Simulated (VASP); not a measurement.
```xyz
64
Lattice="10.9371 0.0000 0.0000 0.0000 10.9371 0.0000 0.0000 0.0000 10.9371" Properties=species:S:1:pos:R:3 pbc="T T T"
Si     5.4685     0.0000     0.0000
Si     6.8357     1.3671     1.3671
Si     8.2028     2.7343     0.0000
Si     9.5699     4.1014     1.3671
Si     8.2028     0.0000     2.7343
Si     9.5699     1.3671     4.1014
Si     0.0000     0.0000     0.0000
Si     1.3671     1.3671     1.3671
Si     2.7343     2.7343     0.0000
Si     4.1014     4.1014     1.3671
Si     5.4685     5.4685     0.0000
Si     6.8357     6.8357     1.3671
Si     8.2028     8.2028     0.0000
Si     9.5699     9.5699     1.3671
Si     2.7343     0.0000     2.7343
Si     4.1014     1.3671     4.1014
Si     5.4685     2.7343     2.7343
Si     6.8404     4.1485     4.1414
Si     8.2028     5.4685     2.7343
Si     9.5699     6.8357     4.1014
Si     5.4685     0.0000     5.4685
Si     6.8357     1.3671     6.8357
Si     8.2028     2.7343     5.4685
Si     9.5699     4.1014     6.8357
Si     8.2028     0.0000     8.2028
Si     9.5699     1.3671     9.5699
Si     0.0000     5.4685     0.0000
Si     1.3671     6.8357     1.3671
Si     2.7343     8.2028     0.0000
Si     4.1014     9.5699     1.3671
Si     0.0000     2.7343     2.7343
Si     1.3671     4.1014     4.1014
Si     2.7343     5.4685     2.7343
Si     4.1121     6.8549     4.1055
Si     5.4685     8.2028     2.7343
Si     6.8357     9.5699     4.1014
Si     0.0000     0.0000     5.4685
Si     1.3671     1.3671     6.8357
Si     2.7343     2.7343     5.4685
Si     4.1136     4.1486     6.8524
Si     6.8117     6.7944     6.8532
Si     8.2028     8.2028     5.4685
Si     9.5699     9.5699     6.8357
Si     2.7343     0.0000     8.2028
Si     4.1014     1.3671     9.5699
Si     5.4685     2.7343     8.2028
Si     6.8357     4.1014     9.5699
Si     8.2028     5.4685     8.2028
Si     9.5699     6.8357     9.5699
Si     0.0000     8.2028     2.7343
Si     1.3671     9.5699     4.1014
Si     0.0000     5.4685     5.4685
Si     1.3671     6.8357     6.8357
Si     2.7343     8.2028     5.4685
Si     4.1014     9.5699     6.8357
Si     0.0000     2.7343     8.2028
Si     1.3671     4.1014     9.5699
Si     2.7343     5.4685     8.2028
Si     4.1014     6.8357     9.5699
Si     5.4685     8.2028     8.2028
Si     6.8357     9.5699     9.5699
Si     0.0000     8.2028     8.2028
Si     1.3671     9.5699     9.5699
Sn     5.4632     5.4408     5.5074
```

Method: PBE GGA, VASP's PBE PAW potentials (set 64) (plane waves; VASP). Numerical set-up: PREC = Normal, LREAL = Auto, ISYM = 0, EDIFF = 1E-5, 400 eV cut-off, 1×1×1 Γ-centred mesh, Gaussian smearing of 0.050 eV, potentials Si Sn.

The supercell is sampled at Γ alone, which is coarse: total energies, pressure and levels can be off, energies of defects by several tenths of an eV.

Question: The ions are relaxed. Which structure does the run end with?

Answer: 
```xyz
64
Lattice="10.9371 0.0000 0.0000 0.0000 10.9371 0.0000 0.0000 0.0000 10.9371" Properties=species:S:1:pos:R:3 pbc="T T T"
Si     5.4684     0.0015     0.0034
Si     6.8364     1.3535     1.3566
Si     8.2038     2.7324     0.0012
Si     9.5829     4.1006     1.3563
Si     8.2042    10.9364     2.7350
Si     9.5852     1.3540     4.1005
Si    10.9369     0.0001    10.9369
Si     1.3692     1.3691     1.3691
Si     2.7347     2.7342     0.0024
Si     4.1031     4.1021     1.3681
Si     5.4683     5.4682     0.0016
Si     6.8357     6.8356     1.3658
Si     8.2036     8.2040     0.0003
Si     9.5682     9.5682     1.3694
Si     2.7348     0.0040     2.7350
Si     4.1035     1.3691     4.1035
Si     5.4745     2.7097     2.7092
Si     6.9375     4.0051     4.0055
Si     8.2317     5.4683     2.7074
Si     9.5718     6.8366     4.1033
Si     5.4684     0.0006     5.4683
Si     6.8345     1.3666     6.8350
Si     8.2324     2.7063     5.4666
Si     9.5725     4.1015     6.8362
Si     8.2026     0.0020     8.2034
Si     9.5683     1.3689     9.5683
Si    10.9355     5.4686     0.0043
Si     1.3528     6.8366     1.3553
Si     2.7325     8.2050     0.0016
Si     4.1003     9.5857     1.3554
Si     0.0023     2.7345     2.7341
Si     1.3674     4.1027     4.1027
Si     2.7081     5.4732     2.7075
Si     4.0017     6.9391     4.0017
Si     5.4671     8.2325     2.7062
Si     6.8360     9.5711     4.1038
Si    10.9346    10.9362     5.4687
Si     1.3522     1.3509     6.8361
Si     2.7051     2.7063     5.4736
Si     3.9943     4.0003     6.9459
Si     6.9362     6.9349     6.9438
Si     8.2289     8.2287     5.4745
Si     9.5819     9.5838     6.8369
Si     2.7340    10.9368     8.2039
Si     4.1011     1.3524     9.5864
Si     5.4660     2.7054     8.2337
Si     6.8358     4.1011     9.5737
Si     8.2341     5.4697     8.2350
Si     9.5862     6.8369     9.5860
Si    10.9371     8.2049     2.7343
Si     1.3533     9.5869     4.1007
Si    10.9371     5.4686     5.4682
Si     1.3648     6.8361     6.8350
Si     2.7055     8.2330     5.4658
Si     4.1024     9.5718     6.8359
Si     0.0005     2.7333     8.2042
Si     1.3511     4.1010     9.5887
Si     2.7007     5.4694     8.2373
Si     4.1016     6.8367     9.5750
Si     5.4708     8.2336     8.2345
Si     6.8364     9.5867     9.5863
Si     0.0002     8.2046     8.2032
Si     1.3691     9.5684     9.5683
Sn     5.4640     5.4680     5.4761
```

Question: How much energy does the relaxation gain?

Answer: The energy (σ→0) changes by -19.5 meV/atom, in 10 ionic steps.

```json
[
 {"step": "1", "E(σ→0) (eV)": "-336.9047", "max force (eV/Å)": "3.961", "pressure (GPa)": "2.05", "volume (Å³)": "1308.29"},
 {"step": "2", "E(σ→0) (eV)": "-337.9959", "max force (eV/Å)": "0.924", "pressure (GPa)": "1.76", "volume (Å³)": "1308.29"},
 {"step": "3", "E(σ→0) (eV)": "-337.9989", "max force (eV/Å)": "0.851", "pressure (GPa)": "1.76", "volume (Å³)": "1308.29"},
 {"step": "4", "E(σ→0) (eV)": "-338.1125", "max force (eV/Å)": "0.212", "pressure (GPa)": "1.71", "volume (Å³)": "1308.29"},
 {"step": "5", "E(σ→0) (eV)": "-338.1178", "max force (eV/Å)": "0.275", "pressure (GPa)": "1.70", "volume (Å³)": "1308.29"},
 {"step": "6", "E(σ→0) (eV)": "-338.1417", "max force (eV/Å)": "0.117", "pressure (GPa)": "1.69", "volume (Å³)": "1308.29"},
 {"step": "7", "E(σ→0) (eV)": "-338.1450", "max force (eV/Å)": "0.090", "pressure (GPa)": "1.69", "volume (Å³)": "1308.29"},
 {"step": "8", "E(σ→0) (eV)": "-338.1493", "max force (eV/Å)": "0.035", "pressure (GPa)": "1.69", "volume (Å³)": "1308.29"},
 {"step": "9", "E(σ→0) (eV)": "-338.1497", "max force (eV/Å)": "0.044", "pressure (GPa)": "1.69", "volume (Å³)": "1308.29"},
 {"step": "10", "E(σ→0) (eV)": "-338.1509", "max force (eV/Å)": "0.026", "pressure (GPa)": "1.70", "volume (Å³)": "1308.29"}
]
```

The cell is a supercell with a defect, built from Si (diamond): Sn_Si. The run is not spin-polarised, so no state with unpaired spins was tried.
